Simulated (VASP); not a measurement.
Input:

```yaml
crystal:
  lattice:
    - [0.00000, 3.38111, 3.38111]
    - [3.38111, 0.00000, 3.38111]
    - [3.38111, 3.38111, 0.00000]
  atoms:
    - { symbol: Sn, position: [0.00000, 0.00000, 0.00000] }
    - { symbol: Sn, position: [0.25000, 0.25000, 0.25000] }
```

Calculation: optB88-vdW, VASP's PBE PAW potentials (set 64) (plane waves; VASP 6.6.1). Settings: 520 eV cut-off, 10×10×10 Γ-centred mesh, first-order Methfessel-Paxton smearing of 0.10 eV, potentials Sn_d.

The job: Sn (diamond), 2 atoms, optB88-vdW, static run, 520 eV, 10×10×10 Γ-centred mesh. Roughly how much core time does it take on a busy server core?

About 2 core-minutes (one run on a shared machine, a rough figure). It had 47 irreducible k-points, 18 bands, up to 2102 plane waves and 13 electronic steps.

The compound is Sn in the diamond structure, grey tin, stable below 13 °C. This cell is one point of a volume scan, at 1.06 of the reference volume.
